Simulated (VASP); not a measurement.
Consider the following.

```
YN
1.0
    3.46832     0.00000     0.00000
    0.00000     4.90494     0.00000
    0.00000     0.00000    25.48163
Y N
6 6
Cartesian
  0.00000   0.00000   8.40542
  1.73416   2.45247  10.13957
  0.00000   0.00000  11.87372
  1.73416   2.45247  13.60790
  0.00000   0.00000  15.34205
  1.73416   2.45247  17.07621
  1.73416   0.00000  10.13957
  0.00000   2.45247   8.40542
  1.73416   0.00000  13.60790
  0.00000   2.45247  11.87372
  1.73416   0.00000  17.07621
  0.00000   2.45247  15.34205
```

Method: PBE GGA, VASP's PBE PAW potentials (set 64) (plane waves; VASP). Run with PREC = Normal, EDIFF = 1E-5, 450 eV cut-off, 6×4×1 Γ-centred mesh, Gaussian smearing of 0.050 eV, potentials Y_sv N.

Task: The ions are relaxed. What does this cell relax into?

Result: 
```
YN
1.0
    3.46832     0.00000     0.00000
    0.00000     4.90494     0.00000
    0.00000     0.00000    25.48163
Y N
6 6
Direct
  0.00000   0.00000   0.33366
  0.50000   0.50000   0.39351
  0.00000   0.00000   0.46816
  0.50000   0.50000   0.53184
  0.00000   0.00000   0.60649
  0.50000   0.50000   0.66634
  0.50000   0.00000   0.39080
  0.00000   0.50000   0.33719
  0.50000   0.00000   0.52940
  0.00000   0.50000   0.47060
  0.50000   0.00000   0.66281
  0.00000   0.50000   0.60920
```

Task: How much energy does the relaxation gain?

Result: The energy (σ→0) changes by -76.5 meV/atom, in 10 ionic steps.

The cell is a thin slab with vacuum, built from YN (rock salt): (110) face.
